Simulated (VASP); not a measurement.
These are r2SCAN meta-GGA, VASP's PBE PAW potentials (set 64) (plane waves; VASP 6.6.1) values and carry that method's errors.

VASP ran on this input.

### POSCAR
```
VO
1
    0.0000000000     2.0339000000     2.0339000000
    2.0339000000     0.0000000000     2.0339000000
    2.0339000000     2.0339000000     0.0000000000
O V
1 1
Direct
  0.0000000000   0.0000000000   0.0000000000
  0.5000000000   0.5000000000   0.5000000000
```

**INCAR**
```
SYSTEM = VO
PREC = Accurate
ENCUT = 520
EDIFF = 1E-6
NELM = 100
ALGO = Normal
LREAL = .FALSE.
LASPH = .TRUE.
ISMEAR = 0
SIGMA = 0.05
METAGGA = R2SCAN
LMIXTAU = .TRUE.
LMAXMIX = 4
ISPIN = 2
MAGMOM = 0.0 2.0
LORBIT = 10
LWAVE = .FALSE.
LCHARG = .FALSE.
IBRION = 2
ISIF = 3
NSW = 60
EDIFFG = -0.01
```

**KPOINTS**
```
K-points
0
G
10 10 10
0 0 0
```

POTCAR, in this order: O V_sv (PBE.64 set). Program: vasp_std.

Output of the run:

**OUTCAR**
```
 ion  position               nearest neighbor table
   1  0.000  0.000  0.000-   2 2.03   2 2.03   2 2.03   2 2.03   2 2.03   2 2.03
   2  0.500  0.500  0.500-   1 2.03   1 2.03   1 2.03   1 2.03   1 2.03   1 2.03
  LATTYP: Found a face centered cubic cell.
 ALAT       =     4.0678000000
 Subroutine PRICEL returns:
 Original cell was already a primitive cell.
 Subroutine GETGRP returns: Found 48 space group operations
The static configuration has the point symmetry O_h .
The dynamic configuration has the point symmetry O_h .
The overall configuration has the point symmetry O_h .
 Subroutine INISYM returns: Found 48 space group operations
 Subroutine IBZKPT returns following result:
 Found     47 irreducible k-points:

 Following reciprocal coordinates:
            Coordinates               Weight
  0.000000  0.000000  0.000000      1.000000
  0.100000  0.000000  0.000000      8.000000
  0.200000  0.000000  0.000000      8.000000
  0.300000  0.000000  0.000000      8.000000
  0.400000  0.000000  0.000000      8.000000
  0.500000  0.000000  0.000000      4.000000
  0.100000  0.100000  0.000000      6.000000
  0.200000  0.100000  0.000000     24.000000
  0.300000  0.100000  0.000000     24.000000
  0.400000  0.100000  0.000000     24.000000
  0.500000  0.100000  0.000000     24.000000
 -0.400000  0.100000  0.000000     24.000000
 -0.300000  0.100000  0.000000     24.000000
 -0.200000  0.100000  0.000000     24.000000
 -0.100000  0.100000  0.000000     12.000000
  0.200000  0.200000  0.000000      6.000000
  0.300000  0.200000  0.000000     24.000000
  0.400000  0.200000  0.000000     24.000000
  0.500000  0.200000  0.000000     24.000000
 -0.400000  0.200000  0.000000     24.000000
 -0.300000  0.200000  0.000000     24.000000
 -0.200000  0.200000  0.000000     12.000000
  0.300000  0.300000  0.000000      6.000000
...
```

### OSZICAR
```
...
DAV:   3    -0.310663853921E+02   -0.72637E+01   -0.71440E+01  2908   0.925E+01
DAV:   4    -0.311224896655E+02   -0.56104E-01   -0.56095E-01  2830   0.843E+00
DAV:   5    -0.311229240968E+02   -0.43443E-03   -0.43442E-03  2836   0.749E-01    0.295E+01
DAV:   6    -0.230746490843E+02    0.80483E+01   -0.21322E+01  2792   0.636E+01    0.868E+00
DAV:   7    -0.234072738940E+02   -0.33262E+00   -0.25429E+00  2644   0.214E+01    0.860E+00
DAV:   8    -0.235073623312E+02   -0.10009E+00   -0.14366E-01  2716   0.438E+00    0.553E+00
DAV:   9    -0.235710937583E+02   -0.63731E-01   -0.23373E-01  2656   0.621E+00    0.173E+00
DAV:  10    -0.235796344041E+02   -0.85406E-02   -0.20400E-02  2676   0.156E+00    0.105E+00
DAV:  11    -0.235837774667E+02   -0.41431E-02   -0.19795E-02  2910   0.163E+00    0.408E-01
DAV:  12    -0.235850688021E+02   -0.12913E-02   -0.15276E-03  2722   0.387E-01    0.367E-01
DAV:  13    -0.235851404451E+02   -0.71643E-04   -0.98868E-04  2794   0.388E-01    0.105E-01
DAV:  14    -0.235852719611E+02   -0.13152E-03   -0.16459E-04  2674   0.173E-01    0.377E-02
DAV:  15    -0.235852354847E+02    0.36476E-04   -0.24400E-05  2818   0.609E-02    0.171E-02
DAV:  16    -0.235852555023E+02   -0.20018E-04   -0.24479E-06  2482   0.180E-02    0.116E-02
DAV:  17    -0.235852542327E+02    0.12696E-05   -0.16372E-06  1952   0.181E-02    0.401E-03
DAV:  18    -0.235852579090E+02   -0.36763E-05   -0.34119E-07  1328   0.645E-03    0.137E-03
DAV:  19    -0.235852579182E+02   -0.92200E-08   -0.31020E-08  1334   0.246E-03
   1 F= -.23585258E+02 E0= -.23583698E+02  d E =-.235853E+02  mag=     2.2840
       N       E                     dE             d eps       ncg     rms          rms(c)
DAV:   1    -0.496262811780E+02   -0.26041E+02   -0.69950E+02  2632   0.417E+02    0.470E+01
DAV:   2    -0.339166306975E+02    0.15710E+02   -0.25344E+02  2758   0.190E+02    0.425E+01
DAV:   3    -0.248677798273E+02    0.90489E+01   -0.20013E+01  2674   0.402E+01    0.145E+01
DAV:   4    -0.238575967269E+02    0.10102E+01   -0.88137E+00  2752   0.236E+01    0.967E+00
DAV:   5    -0.239485395537E+02   -0.90943E-01   -0.61731E-01  2680   0.114E+01    0.353E+00
DAV:   6    -0.239372956278E+02    0.11244E-01   -0.78812E-01  3180   0.814E+00    0.231E+00
DAV:   7    -0.238940042165E+02    0.43291E-01   -0.14320E-01  3286   0.371E+00    0.748E-01
DAV:   8    -0.238934058402E+02    0.59838E-03   -0.31556E-02  2974   0.143E+00    0.162E-01
DAV:   9    -0.238932447907E+02    0.16105E-03   -0.17059E-03  2854   0.405E-01    0.779E-02
DAV:  10    -0.238933023066E+02   -0.57516E-04   -0.27880E-04  2638   0.175E-01    0.291E-02
DAV:  11    -0.238933327447E+02   -0.30438E-04   -0.11576E-05  2758   0.327E-02    0.176E-02
DAV:  12    -0.238933121465E+02    0.20598E-04   -0.10677E-05  2650   0.392E-02    0.557E-03
DAV:  13    -0.238933118010E+02    0.34550E-06   -0.69061E-07  1766   0.944E-03
   2 F= -.23893312E+02 E0= -.23893305E+02  d E =-.308054E+00  mag=     3.0000
       N       E                     dE             d eps       ncg     rms          rms(c)
DAV:   1    -0.283686310893E+02   -0.44753E+01   -0.93806E+01  2632   0.129E+02    0.207E+01
DAV:   2    -0.238793076324E+02    0.44893E+01   -0.13043E+01  2632   0.476E+01    0.658E+00
DAV:   3    -0.240183516987E+02   -0.13904E+00   -0.20558E+00  2686   0.138E+01    0.252E+00
DAV:   4    -0.240907430441E+02   -0.72391E-01   -0.23030E-01  2764   0.562E+00    0.154E+00
DAV:   5    -0.240985856371E+02   -0.78426E-02   -0.11839E-02  2740   0.139E+00    0.897E-01
DAV:   6    -0.240922716782E+02    0.63140E-02   -0.13803E-02  2902   0.121E+00    0.442E-01
DAV:   7    -0.240941023614E+02   -0.18307E-02   -0.33688E-03  2800   0.694E-01    0.165E-01
DAV:   8    -0.240941177698E+02   -0.15408E-04   -0.99194E-04  2692   0.384E-01    0.317E-02
DAV:   9    -0.240940799258E+02    0.37844E-04   -0.14157E-05  3020   0.536E-02    0.191E-02
DAV:  10    -0.240940919255E+02   -0.12000E-04   -0.49146E-06  2818   0.216E-02    0.668E-03
DAV:  11    -0.240940993776E+02   -0.74520E-05   -0.94371E-07  1928   0.121E-02    0.232E-03
DAV:  12    -0.240940965604E+02    0.28172E-05   -0.22328E-07  1328   0.543E-03    0.820E-04
DAV:  13    -0.240940990639E+02   -0.25035E-05   -0.58297E-08  1334   0.258E-03    0.249E-04
DAV:  14    -0.240940989825E+02    0.81422E-07   -0.67568E-09  1322   0.100E-03
   3 F= -.24094099E+02 E0= -.24093351E+02  d E =-.508841E+00  mag=     2.9339
       N       E                     dE             d eps       ncg     rms          rms(c)
DAV:   1    -0.240974517540E+02   -0.33527E-02   -0.89865E-02  2632   0.426E+00    0.502E-01
DAV:   2    -0.240942648503E+02    0.31869E-02   -0.80702E-03  2632   0.117E+00    0.176E-01
DAV:   3    -0.240935041678E+02    0.76068E-03   -0.21468E-03  2632   0.477E-01    0.797E-02
DAV:   4    -0.240938488705E+02   -0.34470E-03   -0.10267E-04  2766   0.120E-01    0.237E-02
DAV:   5    -0.240938614121E+02   -0.12542E-04   -0.97979E-06  2842   0.352E-02    0.128E-02
DAV:   6    -0.240939097510E+02   -0.48339E-04   -0.33834E-06  2878   0.213E-02    0.764E-03
DAV:   7    -0.240939014662E+02    0.82848E-05   -0.77867E-07  1846   0.127E-02    0.130E-03
DAV:   8    -0.240939009944E+02    0.47188E-06   -0.22297E-07  1316   0.481E-03
   4 F= -.24093901E+02 E0= -.24093155E+02  d E =-.508643E+00  mag=     2.9340
       N       E                     dE             d eps       ncg     rms          rms(c)
DAV:   1    -0.241003765766E+02   -0.64751E-02   -0.16312E-01  2632   0.572E+00    0.711E-01
DAV:   2    -0.240934383338E+02    0.69382E-02   -0.15465E-02  2632   0.165E+00    0.266E-01
DAV:   3    -0.240944174893E+02   -0.97916E-03   -0.36791E-03  2632   0.609E-01    0.119E-01
DAV:   4    -0.240941352997E+02    0.28219E-03   -0.20785E-04  2752   0.168E-01    0.358E-02
DAV:   5    -0.240941314710E+02    0.38287E-05   -0.12431E-05  2776   0.428E-02    0.195E-02
DAV:   6    -0.240940547743E+02    0.76697E-04   -0.68627E-06  3014   0.305E-02    0.106E-02
DAV:   7    -0.240940649874E+02   -0.10213E-04   -0.17917E-06  2370   0.182E-02    0.181E-03
DAV:   8    -0.240940649198E+02    0.67573E-07   -0.30532E-07  1316   0.520E-03
   5 F= -.24094065E+02 E0= -.24093315E+02  d E =-.163925E-03  mag=     2.9338
       N       E                     dE             d eps       ncg     rms          rms(c)
DAV:   1    -0.240945846119E+02   -0.51962E-03   -0.11711E-02  2632   0.154E+00    0.183E-01
DAV:   2    -0.240942256995E+02    0.35891E-03   -0.10543E-03  2632   0.425E-01    0.638E-02
DAV:   3    -0.240939696106E+02    0.25609E-03   -0.28219E-04  2632   0.173E-01    0.284E-02
DAV:   4    -0.240940796407E+02   -0.11003E-03   -0.13719E-05  2746   0.438E-02    0.857E-03
DAV:   5    -0.240940842781E+02   -0.46373E-05   -0.11985E-06  1826   0.127E-02    0.464E-03
DAV:   6    -0.240941040657E+02   -0.19788E-04   -0.34790E-07  1388   0.829E-03    0.251E-03
DAV:   7    -0.240940983610E+02    0.57047E-05   -0.14244E-07  1316   0.567E-03    0.651E-04
DAV:   8    -0.240940995485E+02   -0.11874E-05   -0.17153E-08  1316   0.181E-03    0.250E-04
DAV:   9    -0.240940993486E+02    0.19990E-06   -0.33474E-09  1316   0.811E-04
   6 F= -.24094099E+02 E0= -.24093352E+02  d E =-.198354E-03  mag=     2.9339
       N       E                     dE             d eps       ncg     rms          rms(c)
DAV:   1    -0.240943145171E+02   -0.21497E-03   -0.52466E-03  2632   0.103E+00    0.122E-01
DAV:   2    -0.240941742541E+02    0.14026E-03   -0.47179E-04  2632   0.284E-01    0.425E-02
DAV:   3    -0.240940053602E+02    0.16889E-03   -0.12602E-04  2632   0.116E-01    0.189E-02
DAV:   4    -0.240940772768E+02   -0.71917E-04   -0.61023E-06  2644   0.293E-02    0.575E-03
DAV:   5    -0.240940803792E+02   -0.31024E-05   -0.52480E-07  1358   0.867E-03    0.314E-03
DAV:   6    -0.240940935075E+02   -0.13128E-04   -0.15372E-07  1316   0.544E-03    0.166E-03
DAV:   7    -0.240940899209E+02    0.35866E-05   -0.59478E-08  1316   0.365E-03    0.448E-04
DAV:   8    -0.240940906660E+02   -0.74510E-06   -0.80271E-09  1316   0.127E-03
   7 F= -.24094091E+02 E0= -.24093344E+02  d E =-.189672E-03  mag=     2.9339
```

File OUTCAR:
```
------------------------ aborting loop because EDIFF is reached ----------------------------------------
  FORCE on cell =-STRESS in cart. coord.  units (eV):
  Direction    XX          YY          ZZ          XY          YZ          ZX
  --------------------------------------------------------------------------------------
  Total       -0.0001302     -0.0001302     -0.0001302     -0.0000000     -0.0000000      0.0000000
  in kB       -0.0100501     -0.0100501     -0.0100501     -0.0000000     -0.0000000      0.0000000
  external PRESSURE =      -0.0100501 kB  Pullay stress =       0.0000000 kB
  volume of cell :       20.76
      direct lattice vectors                 reciprocal lattice vectors
     0.000000000  2.181312917  2.181312917    -0.229219749  0.229219749  0.229219749
     2.181312917  0.000000000  2.181312917     0.229219749 -0.229219749  0.229219749
     2.181312917  2.181312917  0.000000000     0.229219749  0.229219749 -0.229219749
 POSITION                                       TOTAL-FORCE (eV/Angst)
 -----------------------------------------------------------------------------------
      0.00000      0.00000      0.00000         0.000000     -0.000000      0.000000
      2.18131      2.18131      2.18131        -0.000000      0.000000     -0.000000
 -----------------------------------------------------------------------------------
    total drift:                                0.000000     -0.000000      0.000000
  FREE ENERGIE OF THE ION-ELECTRON SYSTEM (eV)
  ---------------------------------------------------
  free  energy   TOTEN  =       -24.0940906660 eV

  energy  without entropy=      -24.0925975163  energy(sigma->0) =      -24.09334409

 total charge

# of ion       s       p       d       tot
------------------------------------------
    1        1.555   3.531   0.000   5.086
    2        2.144   6.127   3.160  11.431
--------------------------------------------------
tot          3.699   9.659   3.160  16.518

 magnetization (x)

# of ion       s       p       d       tot
------------------------------------------
    1        0.002   0.082   0.000   0.084
    2        0.016   0.010   2.585   2.611
--------------------------------------------------
tot          0.018   0.091   2.585   2.695

 reached required accuracy - stopping structural energy minimisation
```
(Selected blocks of OUTCAR.)

CONTCAR:
```
VO
   1.00000000000000
     0.0000000000000000    2.1813129172677495    2.1813129172677495
     2.1813129172677495    0.0000000000000000    2.1813129172677495
     2.1813129172677495    2.1813129172677495    0.0000000000000000
  O               V
     1     1
Direct
     0.0000000000000000    0.0000000000000000    0.0000000000000000
     0.5000000000000000    0.5000000000000000    0.5000000000000000
```

Energy and stress use the plane-wave basis of the starting cell. The moments were started parallel, and other spin orders were not tried in this run.

The structure comes from a measured VO entry (Fm-3m) of the Crystallography Open Database, whose conditions weren't checked. This run relaxes it. Symmetry was kept, so distortions that lower it aren't found.
